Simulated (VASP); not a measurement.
# TiSb (P4/nmm) in VASP: further runs

The runs below take TiSb through single point, with PBEsol.

All numbers are computed with VASP 6.6.1; they aren't measurements. Logs are shortened: lines on timing, memory, paths and dates and some standing lists are left out, and cuts for length are marked.

## 1. The cell of the first run

The structure is tetragonal, space group P4/nmm (No. 129). The conventional cell has a = 4.408 Å, b = 4.408 Å, c = 5.306 Å, α = 90.00°, β = 90.00°, γ = 90.00°. Within 3.6 Å of Ti (site symmetry -4m2) lie 4 Sb at 2.71 Å and 4 Ti at 3.12 Å. Within 3.6 Å of Sb (site symmetry 4mm) lie 4 Ti at 2.71 Å.

## 2. Single point, PBEsol (25.78 Å³/atom)

Contents of INCAR:

```
SYSTEM = TiSb
ALGO = Normal ; EDIFF = 1E-6
ENCUT = 520 ; GGA = PS
ISIF = 2 ; ISMEAR = 0
LASPH = .True. ; LCHARG = .True.
LELF = .True. ; LREAL = .False.
LVHAR = .True. ; LWAVE = .False.
NBANDS = 25 ; NELM = 60
PREC = Accurate ; SIGMA = 0.05
```

Contents of KPOINTS:

```
k-points
0
Gamma
  8 8 6
  0 0 0
```

Contents of POSCAR:

```
TiSb
1.0
    4.4084235177      0.0000000000      0.0000000000
    0.0000000000      4.4084235177      0.0000000000
    0.0000000000      0.0000000000      5.3060203125
Ti Sb
2 2
Direct
    0.0000000000      0.0000000000      0.0000000000
    0.5000000000      0.5000000000      0.0000000000
    0.5000000000      0.0000000000      0.2963726767
    0.0000000000      0.5000000000      0.7036273233
```

Potentials or basis: VASP PAW PBE potentials, release 64 (Ti_sv, Sb).

On the command line:

```bash
> cat potpaw_PBE.64/Ti_sv/POTCAR potpaw_PBE.64/Sb/POTCAR > POTCAR
> mpirun -np 1 vasp_std > vasp.out
```

OUTCAR:

```text
SYSTEM = TiSb
   EDIFF = 1E-6
   ENCUT = 520
   GGA = PS
   ISIF = 2
   ISMEAR = 0
   LASPH = .True.
   LREAL = .False.
   NELM = 60
   PREC = Accurate

 ion  position               nearest neighbor table
   1  0.000  0.000  0.000-   3 2.71   4 2.71   4 2.71   3 2.71
   2  0.500  0.500  0.000-   3 2.71   4 2.71   3 2.71   4 2.71
   3  0.500  0.000  0.296-   1 2.71   2 2.71   2 2.71   1 2.71
   4  0.000  0.500  0.704-   1 2.71   2 2.71   1 2.71   2 2.71

  LATTYP: Found a simple tetragonal cell.
 ALAT       =     4.4084235177
 C/A-ratio  =     1.2036094743

  Lattice vectors:

 A1 = (   4.4084235177,   0.0000000000,   0.0000000000)
 A2 = (   0.0000000000,   4.4084235177,   0.0000000000)
 A3 = (   0.0000000000,   0.0000000000,   5.3060203125)

Analysis of symmetry for initial positions (statically):
=====================================================================
 Subroutine PRICEL returns:
 Original cell was already a primitive cell.

 Routine SETGRP: Setting up the symmetry group for a
 simple tetragonal supercell.

 Subroutine GETGRP returns: Found 16 space group operations
 (whereof  8 operations were pure point group operations)
 out of a pool of 16 trial point group operations.

The static configuration has the point symmetry D_2d.
 The point group associated with its full space group is D_4h.

Analysis of symmetry for dynamics (positions and initial velocities):
=====================================================================
 Subroutine PRICEL returns:
 Original cell was already a primitive cell.

 Routine SETGRP: Setting up the symmetry group for a
 simple tetragonal supercell.

 Subroutine GETGRP returns: Found 16 space group operations
 (whereof  8 operations were pure point group operations)
 out of a pool of 16 trial point group operations.

The dynamic configuration has the point symmetry D_2d.
 The point group associated with its full space group is D_4h.

 Subroutine INISYM returns: Found 16 space group operations
 (whereof  8 operations are pure point group operations),
 and found     1 'primitive' translations

----------------------------------------------------------------------------------------

                                     Primitive cell

  volume of cell :     103.1182

  direct lattice vectors                    reciprocal lattice vectors
     4.408423518  0.000000000  0.000000000     0.226838460  0.000000000  0.000000000
     0.000000000  4.408423518  0.000000000     0.000000000  0.226838460  0.000000000
     0.000000000  0.000000000  5.306020313     0.000000000  0.000000000  0.188465166

  length of vectors
     4.408423518  4.408423518  5.306020313     0.226838460  0.226838460  0.188465166

  position of ions in fractional coordinates (direct lattice)
     0.000000000  0.000000000  0.000000000
     0.500000000  0.500000000  0.000000000
     0.500000000  0.000000000  0.296372677
     0.000000000  0.500000000  0.703627323

  ion indices of the primitive-cell ions
   primitive index   ion index
                 1           1
                 2           2
                 3           3
                 4           4

----------------------------------------------------------------------------------------

 KPOINTS: k-points

Automatic generation of k-mesh.
 Grid dimensions read from file:
 generate k-points for:    8    8    6

 Generating k-lattice:

  Cartesian coordinates                     Fractional coordinates (reciprocal lattice)
     0.028354807  0.000000000  0.000000000     0.125000000  0.000000000  0.000000000
     0.000000000  0.028354807  0.000000000     0.000000000  0.125000000  0.000000000
     0.000000000  0.000000000  0.031410861     0.000000000  0.000000000  0.166666667

  Length of vectors
     0.028354807  0.028354807  0.031410861

  Shift w.r.t. Gamma in fractional coordinates (k-lattice)
     0.000000000  0.000000000  0.000000000

 Subroutine IBZKPT returns following result:
 ===========================================

 Found     60 irreducible k-points:

 Following reciprocal coordinates:
[... 46 lines left out ...]
 Fermi energy:         6.1511646393

 k-point     1 :       0.0000    0.0000    0.0000
  band No.  band energies     occupation
      1     -50.7032      2.00000
      2     -50.6667      2.00000
      3     -27.2700      2.00000
      4     -27.2228      2.00000
      5     -27.0382      2.00000
      6     -27.0382      2.00000
[... 17 lines left out ...]
     24       9.0739      0.00000
     25      10.7477      0.00000

 k-point     2 :       0.1250    0.0000    0.0000
  band No.  band energies     occupation
      1     -50.7018      2.00000
      2     -50.6680      2.00000
      3     -27.2681      2.00000
      4     -27.2245      2.00000
      5     -27.0330      2.00000
      6     -27.0319      2.00000
[... 17 lines left out ...]
     24       8.9718      0.00000
     25       9.9689      0.00000

 k-point     3 :       0.2500    0.0000    0.0000
  band No.  band energies     occupation
      1     -50.6977      2.00000
      2     -50.6719      2.00000
      3     -27.2627      2.00000
      4     -27.2293      2.00000
      5     -27.0174      2.00000
      6     -27.0137      2.00000
[... 17 lines left out ...]
     24       8.8178      0.00000
     25       9.5673      0.00000

 k-point     4 :       0.3750    0.0000    0.0000
  band No.  band energies     occupation
      1     -50.6917      2.00000
      2     -50.6777      2.00000
      3     -27.2548      2.00000
      4     -27.2367      2.00000
      5     -26.9929      2.00000
      6     -26.9866      2.00000
[... 17 lines left out ...]
     24       8.8445      0.00000
     25       9.2076      0.00000
[... 477 lines left out ...]
 k-point    22 :       0.2500    0.1250    0.1667
  band No.  band energies     occupation
      1     -50.6967      2.00000
      2     -50.6728      2.00000
      3     -27.2614      2.00000
      4     -27.2305      2.00000
      5     -27.0407      2.00000
      6     -26.9824      2.00000
[... 17 lines left out ...]
     24       8.8425      0.00000
     25       9.5099      0.00000

 k-point    23 :       0.3750    0.1250    0.1667
  band No.  band energies     occupation
      1     -50.6911      2.00000
      2     -50.6782      2.00000
      3     -27.2540      2.00000
      4     -27.2373      2.00000
      5     -27.0260      2.00000
      6     -26.9669      2.00000
[... 17 lines left out ...]
     24       8.7229      0.00000
     25       9.4024      0.00000

 k-point    24 :       0.5000    0.1250    0.1667
  band No.  band energies     occupation
      1     -50.6847      2.00000
      2     -50.6847      2.00000
      3     -27.2455      2.00000
      4     -27.2455      2.00000
      5     -27.0002      2.00000
      6     -27.0002      2.00000
[... 17 lines left out ...]
     24       8.5434      0.00000
     25       9.4364      0.00000

 [... further k-points ...]

------------------------ aborting loop because EDIFF is reached ----------------------------------------

  FORCE on cell =-STRESS in cart. coord.  units (eV):
  Direction    XX          YY          ZZ          XY          YZ          ZX
  --------------------------------------------------------------------------------------
  -------------------------------------------------------------------------------------
  Total        0.5182935      0.5182935      0.5007786      0.0000000     -0.0000000      0.0000000
  in kB        8.0528730      8.0528730      7.7807380      0.0000000     -0.0000000      0.0000000
  external PRESSURE =       7.9621613 kB  Pullay stress =       0.0000000 kB

 VOLUME and BASIS-vectors are now :
 -----------------------------------------------------------------------------
  energy-cutoff  :      520.00
  volume of cell :      103.12
      direct lattice vectors                 reciprocal lattice vectors
     4.408423518  0.000000000  0.000000000     0.226838460  0.000000000  0.000000000
     0.000000000  4.408423518  0.000000000     0.000000000  0.226838460  0.000000000
     0.000000000  0.000000000  5.306020313     0.000000000  0.000000000  0.188465166

 POSITION                                       TOTAL-FORCE (eV/Angst)
 -----------------------------------------------------------------------------------
      0.00000      0.00000      0.00000        -0.000000      0.000000      0.000000
      2.20421      2.20421      0.00000         0.000000     -0.000000      0.000000
      2.20421      0.00000      1.57256        -0.000000      0.000000      0.028709
      0.00000      2.20421      3.73346        -0.000000      0.000000     -0.028709
 -----------------------------------------------------------------------------------
    total drift:                                0.000000      0.000000     -0.000000

  FREE ENERGIE OF THE ION-ELECTRON SYSTEM (eV)
  ---------------------------------------------------
  free  energy   TOTEN  =       -25.4296606667 eV

  energy  without entropy=      -25.4260766795  energy(sigma->0) =      -25.42786867
```

It took 4.6 min on 1 thread of Oxide Virtual Turin-like, shared host; peak memory 0.26 GiB.

What came out:

* Free energy: -25.4297 eV
* Pressure: 0.8 GPa
* Largest force: 0.029 eV/Å
* Band gap on the k mesh: zero (bands 17 and 18 overlap by 0.83 eV)

Forces in eV/Å, atoms in the order of the input:
```
Ti   0.000  0.000  0.000
Ti   0.000  0.000  0.000
Sb   0.000  0.000  0.029
Sb   0.000  0.000 -0.029
```

Levels at points of the mesh, in eV from the Fermi level:
```csv
k point,band 15,band 16,band 17,band 18,band 19,band 20
"(0.00, 0.00, 0.00)",-1.56,-1.26,-0.74,0.56,1.13,1.54
"(0.50, 0.00, 0.00)",-1.50,-1.50,0.45,0.45,0.56,0.56
"(0.50, 0.50, 0.00)",-0.59,-0.59,-0.36,-0.36,0.08,0.08
"(0.00, 0.00, 0.50)",-0.73,-0.60,-0.60,0.60,1.04,1.91
"(0.50, 0.00, 0.50)",-0.73,-0.73,0.38,0.38,0.80,0.80
"(0.50, 0.50, 0.50)",-1.82,-1.82,0.19,0.19,0.42,0.42
```

Caveat: the PAW data sets were made with another functional, which shifts forces and pressure a little; spin-orbit coupling is left out, which moves the levels of the heavy elements.

## 3. Single point, PBEsol (26.32 Å³/atom)

This run uses another cell than the first one, of 26.32 Å³/atom.

Contents of INCAR:

```
SYSTEM = TiSb
PREC     = Accurate       ! precision mode
ENCUT    = 520            ! plane-wave cutoff, eV
EDIFF    = 1E-6           ! SCF threshold, eV
ISMEAR   = 0              ! smearing method
SIGMA    = 0.05           ! smearing width, eV
LREAL    = .False.        ! projectors in reciprocal space
LASPH    = .True.         ! aspherical terms in the spheres
NELM     = 80             ! most SCF steps
ALGO     = Normal         ! electronic algorithm
ISIF     = 2              ! what is computed and relaxed
LWAVE    = .False.        ! write WAVECAR
LCHARG   = .True.         ! write CHGCAR
GGA      = PS             ! functional
LELF     = .True.         ! ELF
LVHAR    = .True.       
NBANDS   = 25             ! bands
```

Contents of KPOINTS:

```
Automatic mesh
0
Gamma
  8 8 6
  0 0 0
```

Contents of POSCAR:

```
TiSb
1.0
    4.4206910287      0.0000000000      0.0000000000
    0.0000000000      4.4206910287      0.0000000000
    0.0000000000      0.0000000000      5.3865419637
Ti Sb
2 2
Direct
    0.0000000000      0.0000000000      0.0000000000
    0.5000000000      0.5000000000      0.0000000000
    0.5000000000      0.0000000000      0.2908553866
    0.0000000000      0.5000000000      0.7091446134
```

Potentials or basis: VASP PAW PBE potentials, release 64 (Ti_sv, Sb).

On the command line:

```bash
> cat potpaw_PBE.64/Ti_sv/POTCAR potpaw_PBE.64/Sb/POTCAR > POTCAR
> mpirun -np 1 vasp_std > vasp.out
```

Wall time 4.5 min (1 thread of Oxide Virtual Turin-like, shared host); peak memory 0.27 GiB.

The run converged. Its results:

| Quantity | Value |
| --- | --- |
| Free energy | -25.4360 eV |
| Pressure | 0.3 GPa |
| Largest force | 0.021 eV/Å |
| Band gap on the k mesh | zero (bands 17 and 18 overlap by 0.80 eV) |

Forces on the atoms (eV/Å):
```
Ti   0.000  0.000  0.000
Ti   0.000  0.000  0.000
Sb   0.000  0.000  0.021
Sb   0.000  0.000 -0.021
```

Levels at points of the mesh, in eV from the Fermi level:
```csv
k point,band 14,band 15,band 16,band 17,band 18,band 19,band 20,band 21
"(0.00, 0.00, 0.00)",-1.52,-1.52,-1.32,-0.73,0.60,1.31,1.51,1.58
"(0.50, 0.00, 0.00)",-1.60,-1.48,-1.48,0.45,0.45,0.58,0.58,0.99
"(0.50, 0.50, 0.00)",-1.16,-0.65,-0.65,-0.33,-0.33,0.01,0.01,1.47
"(0.00, 0.00, 0.50)",-2.09,-0.72,-0.65,-0.65,0.67,1.02,1.88,1.88
"(0.50, 0.00, 0.50)",-1.52,-0.77,-0.77,0.39,0.39,0.79,0.79,0.81
"(0.50, 0.50, 0.50)",-2.56,-1.72,-1.72,0.18,0.18,0.38,0.38,1.11
```

Caveat: the PAW data sets were made with another functional, which shifts forces and pressure a little; spin-orbit coupling is left out, which moves the levels of the heavy elements.

## 4. Single point, PBEsol (27.39 Å³/atom)

This run uses another cell than the first one, of 27.39 Å³/atom.

Edit INCAR of step 3 so:

```diff
@@ -8,3 +8,3 @@
 LASPH    = .True.         ! aspherical terms in the spheres
-NELM     = 80             ! most SCF steps
+NELM     = 100            ! most SCF steps
 ALGO     = Normal         ! electronic algorithm
@@ -12,6 +12,4 @@
 LWAVE    = .False.        ! write WAVECAR
-LCHARG   = .True.         ! write CHGCAR
+LCHARG   = .False.        ! write CHGCAR
 GGA      = PS             ! functional
-LELF     = .True.         ! ELF
-LVHAR    = .True.       
 NBANDS   = 25             ! bands
```

KPOINTS is that of step 3.

Contents of POSCAR:

```
TiSb
1.0
    4.4576135870      0.0000000000      0.0000000000
    0.0000000000      4.4576135870      0.0000000000
    0.0000000000      0.0000000000      5.5139094664
Ti Sb
2 2
Direct
    0.0000000000      0.0000000000      0.0000000000
    0.5000000000      0.5000000000      0.0000000000
    0.5000000000      0.0000000000      0.2793374989
    0.0000000000      0.5000000000      0.7206625011
```

On the command line:

```bash
> cat potpaw_PBE.64/Ti_sv/POTCAR potpaw_PBE.64/Sb/POTCAR > POTCAR
> mpirun -np 1 vasp_std > vasp.out
```

Run time: 5.1 min. Hardware: 1 thread of Oxide Virtual Turin-like, shared host; peak memory 0.27 GiB.

It converged, with:

| Property | Result |
| --- | --- |
| Free energy | -25.4346 eV |
| Pressure | -0.3 GPa |
| Largest force | 0.023 eV/Å |
| Band gap on the k mesh | zero (bands 17 and 18 overlap by 0.76 eV) |

Forces on the atoms (eV/Å):
```
Ti   0.000  0.000  0.000
Ti   0.000  0.000  0.000
Sb   0.000  0.000  0.023
Sb   0.000  0.000 -0.023
```

Levels at points of the mesh, in eV from the Fermi level:
```csv
k point,band 13,band 14,band 15,band 16,band 17,band 18,band 19,band 20,band 21,band 22
"(0.00, 0.00, 0.00)",-1.62,-1.46,-1.46,-1.41,-0.71,0.64,1.48,1.56,1.56,1.62
"(0.50, 0.00, 0.00)",-1.67,-1.67,-1.50,-1.50,0.44,0.44,0.58,0.58,0.99,0.99
"(0.50, 0.50, 0.00)",-0.96,-0.96,-0.78,-0.78,-0.28,-0.28,-0.11,-0.11,1.41,1.41
"(0.00, 0.00, 0.50)",-2.15,-2.06,-0.77,-0.77,-0.70,0.79,0.98,1.81,1.81,1.99
"(0.50, 0.00, 0.50)",-1.53,-1.53,-0.85,-0.85,0.39,0.39,0.75,0.75,0.80,0.80
"(0.50, 0.50, 0.50)",-2.33,-2.33,-1.57,-1.57,0.17,0.17,0.35,0.35,1.10,1.10
```

Caveat: the PAW data sets were made with another functional, which shifts forces and pressure a little; spin-orbit coupling is left out, which moves the levels of the heavy elements.

## 5. Single point, PBEsol (27.93 Å³/atom)

This run uses another cell than the first one, of 27.93 Å³/atom.

Contents of INCAR:

```
PREC = Accurate
ENCUT = 520
EDIFF = 1E-7
ISMEAR = 0
SIGMA = 0.05
LREAL = False
LASPH = True
NELM = 80
ALGO = Normal
ISIF = 2
LWAVE = False
LCHARG = False
GGA = PS
NBANDS = 25
```

Contents of KPOINTS:

```
Automatic mesh
0
Gamma
  8 8 6
```

Contents of POSCAR:

```
TiSb
1.0
    4.4742567814      0.0000000000      0.0000000000
    0.0000000000      4.4742567814      0.0000000000
    0.0000000000      0.0000000000      5.5802778753
Ti Sb
2 2
Direct
    0.0000000000      0.0000000000      0.0000000000
    0.5000000000      0.5000000000      0.0000000000
    0.5000000000      0.0000000000      0.2737328687
    0.0000000000      0.5000000000      0.7262671313
```

On the command line:

```bash
> cat potpaw_PBE.64/Ti_sv/POTCAR potpaw_PBE.64/Sb/POTCAR > POTCAR
> mpirun -np 1 vasp_std > vasp.out
```

Run time: 6 min. Hardware: 1 thread of Oxide Virtual Turin-like, shared host; peak memory 0.28 GiB.

Results (log left out):

* Free energy: -25.4285 eV
* Pressure: -0.5 GPa
* Largest force: 0.023 eV/Å
* Band gap on the k mesh: zero (bands 17 and 18 overlap by 0.74 eV)

Forces in eV/Å, atoms in the order of the input:
```
Ti   0.000  0.000  0.000
Ti   0.000  0.000  0.000
Sb   0.000  0.000  0.023
Sb   0.000  0.000 -0.023
```

Stress tensor (GPa, compression positive):
```
-0.54  0.00  0.00
 0.00 -0.54  0.00
 0.00  0.00 -0.44
```

Levels at points of the mesh, in eV from the Fermi level:
```
           k point  band 13  band 14  band 15  band 16  band 17  band 18  band 19  band 20  band 21  band 22
(0.00, 0.00, 0.00)    -1.64    -1.46    -1.43    -1.43    -0.70     0.66     1.46     1.55     1.55     1.77
(0.50, 0.00, 0.00)    -1.69    -1.69    -1.51    -1.51     0.43     0.43     0.58     0.58     0.99     0.99
(0.50, 0.50, 0.00)    -0.87    -0.87    -0.83    -0.83    -0.25    -0.25    -0.16    -0.16     1.39     1.39
(0.00, 0.00, 0.50)    -2.11    -2.05    -0.82    -0.82    -0.69     0.85     0.97     1.77     1.77     1.96
(0.50, 0.00, 0.50)    -1.53    -1.53    -0.88    -0.88     0.38     0.38     0.73     0.73     0.80     0.80
(0.50, 0.50, 0.50)    -2.23    -2.23    -1.50    -1.50     0.17     0.17     0.33     0.33     1.09     1.09
```

Caveat: the PAW data sets were made with another functional, which shifts forces and pressure a little; spin-orbit coupling is left out, which moves the levels of the heavy elements.

## 6. Overview

```tsv
cell	gap on the mesh (eV)	pressure (GPa)	largest force (eV/Å)
a = 4.408, b = 4.408, c = 5.306 Å, 4 atoms, atomic positions A	none	0.8	0.03
a = 4.421, b = 4.421, c = 5.387 Å, 4 atoms, atomic positions B	none	0.3	0.02
a = 4.458, b = 4.458, c = 5.514 Å, 4 atoms, atomic positions C	none	-0.3	0.02
a = 4.474, b = 4.474, c = 5.580 Å, 4 atoms, atomic positions D	none	-0.5	0.02
```

Alike in all rows: task single point; level PBEsol; potentials or basis VASP PAW PBE potentials, release 64 (Ti_sv, Sb); no spin polarisation; k mesh 8 × 8 × 6; cutoff (eV) 520; smearing gaussian 0.05 eV.

Caveats: the PAW data sets were made with another functional, which shifts forces and pressure a little; spin-orbit coupling is left out, which moves the levels of the heavy elements.

Absolute energies hang on the potentials; compare differences alone.
